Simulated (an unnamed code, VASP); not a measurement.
**Cross-check of WSeS (2H-WSSe bilayer, AA) between VASP and the unnamed code**

Aim: how closely do two programs agree when they are given the same cell, functional and k mesh? The structure shown is the start of the unnamed-code relaxation below; VASP solves that cell, so the two are compared at the walk's first step.

Program: the unnamed code. Level of theory: plane waves, with VASP 6.6.1 beside it; PBE with D3(BJ). Results are calculated unless marked as measured.

## (1) The starting structure

The cell holds 6 atoms: 2 Se, 2 W and 2 S. Its edges and angles: a = 3.250 Å, b = 3.250 Å, c = 44.319 Å, α = 90.0°, β = 90.0°, γ = 120.0°. Vacuum lies along c. The height across the vacuum is the one that the program set for its solve, not the one typed.

## (2) the unnamed code: relaxation, PBE with D3(BJ)

The unnamed code runs on its default PAW (the set named soft_2) files.

The two programs are compared at the cell with which this relaxation starts, whose forces are those of its first step.

File input.yaml:

```yaml
crystal:
  lattice:
    - [3.25, 0.0, 0.0]
    - [-1.625, 2.8145825623, 0.0]
    - [0.0, 0.0, 28.2596256168]
  atoms:
    - { symbol: Se, position: [0.3333333333, 0.6666666667, 0.3184755567] }
    - { symbol: W, position: [0.0, 0.0, 0.3860886228] }
    - { symbol: S, position: [0.3333333333, 0.6666666667, 0.4460360862] }
    - { symbol: Se, position: [0.3333333333, 0.6666666667, 0.5539639138] }
    - { symbol: W, position: [0.0, 0.0, 0.6215769798] }
    - { symbol: S, position: [0.3333333333, 0.6666666667, 0.6815244433] }
  periodic: [true, true, false]
kpoints:
  mp_grid: { grid: [12, 12, 1] }
hamiltonian:
  xc: pbe
  dispersion: d3bj
scf:
  occupations: { method: fermi_dirac, width: 0.05 }
  convergence: { dr2_threshold: 1.0e-09 }
relax:
  f_tol: 0.004
  max_steps: 90
  cell: {}
output:
  write_potential: true
  write_density: true
  volumetric_format: npy
```

Run with:

```console
$ dft run input.yaml --threads 4 --pin off --max-ram 6144MiB --backend cpu --events-out ev --progress --plain --runs-dir out
```

Numbers of over 12 decimals in the logs are rounded to 6 here.

The program printed:

```text
Warning: crystal.periodic: the lattice vector that does not repeat stood 0.000° off the slab's normal, 28.260 Å along it as the deck builds it. The run solves the slab on a vector along the normal, 44.319 Å long, with every atom where it was (on the deck's vector they left 18.00 Å outside them, and the widest stretch free of ions among them is 3.05 Å). A fractional position that the run reports is one of the run's ce [...]
Warning: relax.cell: scf.convergence.dr2_threshold = 1e-9 eV is looser than the 1.46180155362e-10 eV advised for a relaxation that steers and ends on the stress (1e-10 eV for each atom of the cell: 6, times the square of relax.cell.stress_2d_tol = 0.05 N/m over 20.3 Å (the atoms' height at the walk's start and 5 Å past either face), 2.468e-2 GPa, over a crystal's default 0.05). What an SCF threshold leaves in a stress goes as its square root, and in the free energy as the threshold itself, and one threshold admits the most on a small cell: [figures from the program's tests cut] Set scf.convergence.dr2_threshold to 1.46180155362e-10 eV or tighter. [rest of the remark cut]
crystal.periodic: the lattice vector that does not repeat stood 0.000° off the slab's normal, 28.260 Å along it as the deck builds it. The run solves the slab on a vector along the normal, 44.319 Å long, with every atom where it was (on the deck's vector they left 18.00 Å outside them, and the widest stretch free of ions among them is 3.05 Å). A fractional position that the run reports is one of the run's cell, which [...]
Engine: dft, aarch64-unknown-linux-gnu
Pseudopotentials: kind: paw
Pseudopotential: Se, paw, valence charge 16, recommended cutoff 420 eV (normal), Se.paw
Pseudopotential: W, paw, valence charge 14, recommended cutoff 420 eV (normal), W.paw
Pseudopotential: S, paw, valence charge 6, recommended cutoff 420 eV (normal), S.paw
Functional definition: PBE
  parameter kappa = 0.804
  parameter beta = 0.066725
  exchange = pbe_x(kappa = kappa, mu = beta*pi^2/3)
  correlation = pbe_c(beta = beta)
Crystal: 6 atoms, lattice volume = 405.406 Å³
[...]
SCF 6 converged in 9 iterations: F = -33518.170900 eV  dr2 = 6.96e-10
relax step   6: F+E_penalty+E_count = -33518.17090022 eV  Δ(F+E_penalty+E_count) = -3.737e-5 eV  max|allowed force component| = 1.970e-3 eV/Å  Δτ_max = 0.0067 Å  P = +0.005 N/m  Ω = 397.598 Å³  energy of the carried Pulay correction = +3.336e-4 eV  fix = [c, alpha, beta]  reactions: c +0.000 N/m  (9 SCF iters, accepted)
Initial wavefunctions: pseudopotential atomic-orbital guess (no wavefunctions were taken with the density)
iter 1 solved again at ethr=1.76e-7 eV; its pass at ethr=3.10e-3 eV (dr2=1.27e-4 eV) is discarded
SCF iter   1: F=—  HF=-33518.170729 eV  |F-HF|=—  |Δ(HF+E_count)|=         —  Δρ=1.67e-5  dr2=1.62e-7  ethr=1.76e-7  ⟨swp⟩=7.1  Hψ=9633  notcnv=0
preconditioner: auto → Resta (q_TF=auto, 2.052 Å⁻¹)  ε∞=2.7  [insulator: Δε(μ)=1.094 eV  Ē_g=8.546 eV  σ=0.050 eV  W_gap=1.00  n_scr=28 (ndim 8)  ℏωp=11.2 eV  f_vac=0.692  D(μ)=0.00/eV (n_scr^D=0)  ε∞_Penn≈2.7  vacuum switching on, ρ_ref=5.3e-3 e/Å³]
SCF iter   2: F=—  HF=-33518.170516 eV  |F-HF|=—  |Δ(HF+E_count)|=   2.13e-4  Δρ=8.69e-6  dr2=4.60e-8  ethr=2.24e-10  ⟨swp⟩=4.9  Hψ=2556  notcnv=0
SCF iter   3: F=—  HF=-33518.170516 eV  |F-HF|=—  |Δ(HF+E_count)|=   3.09e-8  Δρ=1.87e-6  dr2=5.02e-8  ethr=6.39e-11  ⟨swp⟩=2.9  Hψ=1715  notcnv=0
SCF iter   4: F=—  HF=-33518.170516 eV  |F-HF|=—  |Δ(HF+E_count)|=   4.07e-9  Δρ=8.14e-7  dr2=5.62e-9  ethr=6.39e-11  ⟨swp⟩=3.0  Hψ=1309  notcnv=0
SCF iter   5: F=-33518.170516 eV  HF=-33518.170516 eV  |F-HF|=2.69e-10  |Δ(HF+E_count)|=    0.00e0  Δρ=3.38e-7  dr2=5.28e-10  ethr=1.39e-12  ⟨swp⟩=15.1  Hψ=7850  notcnv=0
SCF 7 converged in 5 iterations: F = -33518.170516 eV  dr2 = 5.28e-10
relax step   7: F+E_penalty+E_count = -33518.17051598 eV  Δ(F+E_penalty+E_count) = +3.842e-4 eV  max|allowed force component| = 1.983e-3 eV/Å  Δτ_max = 0.0000 Å  P = +0.010 N/m  Ω = 397.598 Å³  fix = [c, alpha, beta]  reactions: c +0.000 N/m  stress off target by 1.05e-2 N/m on what of the cell is left free  SCF on the basis re-selected at this cell (its energy is not comparable with the rows above)  (5 SCF iters)
basis re-selected at this cell: Δ(F+E_penalty+E_count) = +3.842e-4 eV, ΔP = +0.005 N/m vs the last step (what re-selecting the basis moved, of the pressure what is left beyond the Pulay correction that the steps carried, after the strain that the cell walked since its last selection, with what the two solves' SCF thresholds leave and, on support functions, any second-order correction that the steps lacked; it is no m [...]
WARN: The output density's exchange-correlation potential varies sharply where the density is thin. Do not read a vacuum level from v_tot or v_xc, or from such a field of the output density. On a cell that repeats whose density bears no net charge and no dipole along the vacuum's axis use v_es (v_loc + v_h of the components); under efield.dipole_correction with no amplitude use v_es + v_field, which holds any externa [...]
SCF converged after 5 iterations
Free energy (F): -33518.170516 eV
Harris-Foulkes:  -33518.170516 eV  (|F-HF|=2.69e-10)
Internal energy: -33518.170514 eV  (E = F + TS)
E sigma→0 (E₀):  -33518.170515 eV
Entropy (-TS):   -0.000002 eV (-0.000 meV/atom)
Fermi energy:    -4.535399 eV
--- Per-component energies (eV) ---
  E_band       = -2283.880224
  E_kinetic    = 1355.992751
  E_local      = -367923.314585  (includes V_loc(G=0)·N_el)
  E_nonlocal   = -1132.796577
  E_hartree    = 183045.372512
  E_xc         = -938.691421
  E_vxc        = -851.766928  (∫ρ·V_xc dr)
  E_paw        = -22148.501831  (= ΣΔE_a)
  E_vpaw       = 177.265234  (= ΣTr[D̂ρ^β])
  E_aug_tail   = -0.001323  (compensation charges beyond the density's cutoff)
  E_ewald      = 174225.971412
  E_disp       = -2.201451  (pairwise vdW)
  E_smearing   = -0.000002  (= −TS)
  E_closure    = 0.000000  (closes the sum)
  Σ components = -33518.170516   (vs F -33518.170516, Δ=0.00e0)
--- Forces (eV/Å), atoms counted from 1 ---
  atom   1  Se     0.00000000    -0.00000000    -0.00061267
  atom   2  W      0.00000000     0.00000000     0.00052120
  atom   3  S      0.00000000     0.00000000     0.00050331
  atom   4  Se     0.00000000    -0.00000000     0.00003800
  atom   5  W      0.00000000     0.00000000    -0.00198384
  atom   6  S      0.00000000     0.00000000     0.00152989
  max |Σ_I F_I| component: 4.10e-6 eV/Å
--- 2D stress c σ (N/m, compression-positive) ---
        0.010472       0.000000      -0.000000
        0.000000       0.010472      -0.000000
       -0.000000      -0.000000       0.000000
  P = ½ c Tr σ = 0.0105 N/m
--- Band table (eV; the first three rows and the last of 19) ---
  k-point 0: bands = ["-79.6428", "-78.9640", "-53.2528", "-53.2528", "-53.2194", "-53.2194", "-53.2067", "-52.5688", "-52.5688", "-52.5378", "-52.5378", "-52.5258", "-43.9413", "-43.7750", "-43.7750", "-43.2606", "-43.0962", "-43.0962", "-20.5925", "-19.9140", "-19.0986", "-18.4055", "-12.0888", "-11.3391", "-8.3939", "-8.3939", "-8.2078", "-7.7020", "-7.7020", "-7.2808", "-6.9439", "-6.9439", "-6.2639", "-6.2639", "-5.8069", "-5.1153", "-2.7599", "-2.7599", "-2.5116", "-2.5116", "-2.0732", "-2.0732", "-1.8326", "-1.8326"]
  k-point 1: bands = ["-79.6418", "-78.9630", "-53.2528", "-53.2525", "-53.2195", "-53.2194", "-53.2065", "-52.5688", "-52.5684", "-52.5379", "-52.5378", "-52.5256", "-43.9374", "-43.7952", "-43.7797", "-43.2568", "-43.1164", "-43.1009", "-20.4811", "-19.8029", "-19.0475", "-18.3546", "-11.9521", "-11.2021", "-8.7528", "-8.3121", "-8.3097", "-8.0226", "-7.6189", "-7.4610", "-7.0974", "-6.9746", "-6.4187", "-6.3600", "-5.7887", "-5.1785", "-2.9565", "-2.8692", "-2.7132", "-2.4872", "-2.2413", "-2.1775", "-2.0277", "-1.8062"]
  k-point 2: bands = ["-79.6392", "-78.9604", "-53.2529", "-53.2514", "-53.2200", "-53.2196", "-53.2060", "-52.5688", "-52.5674", "-52.5384", "-52.5380", "-52.5251", "-43.9269", "-43.8499", "-43.7925", "-43.2463", "-43.1711", "-43.1137", "-20.1619", "-19.4849", "-18.9019", "-18.2100", "-11.5771", "-10.8285", "-9.4457", "-8.8088", "-8.6835", "-8.1696", "-8.0015", "-7.4723", "-7.3603", "-7.1884", "-6.6860", "-6.5651", "-5.9897", "-5.4382", "-3.5464", "-3.0291", "-2.9587", "-2.6393", "-2.2795", "-2.2233", "-2.0708", "-1.3907"]
  k-point 18: bands = ["-79.6268", "-78.9480", "-53.2500", "-53.2492", "-53.2213", "-53.2209", "-53.2036", "-52.5660", "-52.5652", "-52.5397", "-52.5393", "-52.5227", "-43.9952", "-43.9650", "-43.8765", "-43.3162", "-43.2862", "-43.1959", "-18.1391", "-18.0143", "-17.4638", "-17.3113", "-11.3363", "-11.0683", "-10.6505", "-10.3839", "-10.1859", "-9.5962", "-9.5007", "-9.0543", "-8.8733", "-8.3620", "-8.1496", "-7.3765", "-5.7386", "-5.0587", "-3.9147", "-3.2309", "-2.7234", "-1.9758", "-1.9488", "-1.2104", "-0.3761", "0.2460"]
  the weakly bound empty levels are not read free of the cell's end (no_gap_told)
--- Relaxed structure (6 steps of the walk, 6 accepted, 1 SCFs on fresh bases) ---
  F+E_penalty+E_count = -33518.17051598 eV   max|allowed force component| = 1.983e-3 eV/Å   (the final SCF, on the basis selected at the relaxed cell)
  cell:  # Å, volume = 397.5981 Å³
    - [3.218553, 0.0, 0]
    - [-1.609276, 2.787348, 0]
    - [0, 0, 44.319251]
  atoms:
    - { symbol: Se, position: [0.333333, 0.666667, 0.205067] }
    - { symbol: W, position: [0, -3.700743415524894e-17, 0.243858] }
    - { symbol: S, position: [0.333333, 0.666667, 0.278631] }
    - { symbol: Se, position: [0.333333, 0.666667, 0.359291] }
    - { symbol: W, position: [0, -3.700743415524894e-17, 0.398065] }
    - { symbol: S, position: [0.333333, 0.666667, 0.432888] }
```

Wall time 6 min (4 threads of Arm Neoverse N1, overloaded host); peak memory 0.88 GiB.

## (3) VASP: single point, PBE with D3(BJ), start cell

The same cell, functional, mesh and smearing now go to VASP, with its own data sets.

Lines of VASP's logs that name or quote its potential files are left out.

File INCAR:

```
SYSTEM = WSeS
PREC = Accurate
ENCUT = 520
EDIFF = 1E-06
NELM = 120
ISMEAR = -1
SIGMA = 0.05
LREAL = .FALSE.
ALGO = Normal
GGA = PE
IVDW = 12
NBANDS = 24
LASPH = .TRUE.
LORBIT = 11
LWAVE = .FALSE.
LCHARG = .FALSE.
ISIF = 2
LDIPOL = .TRUE.
IDIPOL = 3
DIPOL = 0.5 0.5 0.32
LVHAR = .TRUE.
GGA_COMPAT = .FALSE.
EFERMI = MIDGAP
NELMDL = -8
KPAR = 2
```

File POSCAR:

```
WSeS
1.0
    3.2500000000      0.0000000000      0.0000000000
   -1.6250000000      2.8145830000      0.0000000000
    0.0000000000      0.0000000000     44.3192510000
Se W S
2 2 2
Direct
    0.3333332149      0.6666664298      0.2030720239
    0.3333332149      0.6666664298      0.3532282845
    0.0000000000      0.0000000000      0.2461846659
    0.0000000000      0.0000000000      0.3963409264
    0.3333332149      0.6666664298      0.2844094319
    0.3333332149      0.6666664298      0.4345656925
```

File KPOINTS:

```
Automatic mesh
0
Gamma
12 12 1
0 0 0
```

PAW data sets: Se, W and S (PBE family, release 64).

Run with:

```console
$ mpirun -np 2 vasp_std
```

The program printed:

```text
[banner, memory and clock lines left out]
running    2 mpi-ranks, on    1 nodes
 distrk:  each k-point on    1 cores,    2 groups
 distr:  one band on    1 cores,    1 groups

 POSCAR found type information on POSCAR SeW S
 POSCAR found :  3 types and       6 ions
 LDA part: xc-table for (Slater+PW92), standard interpolation
 POSCAR, INCAR and KPOINTS ok, starting setup
 FFT: planning ... GRIDC
 FFT: planning ... GRID_SOFT
 FFT: planning ... GRID
 WAVECAR not read
 entering main loop
       N       E                     dE             d eps       ncg     rms          rms(c)
DAV:   1     0.275328871330E+03    0.27533E+03   -0.12125E+04   912   0.111E+03
DAV:   2    -0.632608876707E+01   -0.28165E+03   -0.27171E+03  1424   0.207E+02
DAV:   3    -0.459704035966E+02   -0.39644E+02   -0.39235E+02  1184   0.895E+01
DAV:   4    -0.471315082182E+02   -0.11611E+01   -0.11545E+01  1256   0.186E+01
DAV:   5    -0.471671737043E+02   -0.35665E-01   -0.35621E-01  1320   0.302E+00
DAV:   6    -0.471683270785E+02   -0.11534E-02   -0.11527E-02  1288   0.550E-01
DAV:   7    -0.471683919233E+02   -0.64845E-04   -0.64834E-04  1448   0.112E-01
DAV:   8    -0.471683924619E+02   -0.53856E-06   -0.53817E-06  1200   0.984E-03    0.277E+01
DAV:   9    -0.449472766199E+02    0.22211E+01   -0.16662E+01  1328   0.193E+01    0.119E+01
DAV:  10    -0.447127870042E+02    0.23449E+00   -0.11674E+01  1280   0.171E+01    0.845E+00
DAV:  11    -0.441282861022E+02    0.58450E+00   -0.23575E+00  1272   0.861E+00    0.119E+00
DAV:  12    -0.441197003242E+02    0.85858E-02   -0.23517E-01  1296   0.373E+00    0.608E-01
DAV:  13    -0.441214265381E+02   -0.17262E-02   -0.58545E-02  1192   0.162E+00    0.387E-01
DAV:  14    -0.441198667537E+02    0.15598E-02   -0.12072E-02  1264   0.588E-01    0.215E-01
[...]
DAV:  22    -0.441194740931E+02   -0.11427E-03   -0.67498E-06  1104   0.105E-02    0.434E-03
DAV:  23    -0.441195326923E+02   -0.58599E-04   -0.52176E-06  1080   0.818E-03    0.291E-03
DAV:  24    -0.441195554991E+02   -0.22807E-04   -0.90093E-07   880   0.418E-03    0.173E-03
DAV:  25    -0.441195845848E+02   -0.29086E-04   -0.15434E-06   928   0.390E-03    0.187E-03
DAV:  26    -0.441195913595E+02   -0.67747E-05   -0.92297E-08   744   0.132E-03    0.141E-03
DAV:  27    -0.441196047273E+02   -0.13368E-04   -0.35621E-07   808   0.183E-03    0.509E-04
DAV:  28    -0.441196086034E+02   -0.38761E-05   -0.94173E-08   672   0.105E-03    0.714E-04
DAV:  29    -0.441196092779E+02   -0.67456E-06   -0.18102E-08   608   0.528E-04
   1 F= -.46273644E+02 E0= -.46273588E+02  d E =-.110666E-03
```

[end of part 1 of 2]

[Lines on the potential files, build, host, timing and source positions are cut from VASP's logs without a mark.]

[Logs are printed without paths, hosts, clocks, repeated set-up lines and the standing remarks that a program may print on its own settings, such as how far it seeks lower states.]

[Hosts, paths, dates, database ids (printed as entryN), source tags and the programs' standing remarks are cut or masked in the printed files.]

[VASP runs that did not converge can be left out without a line of their own.]
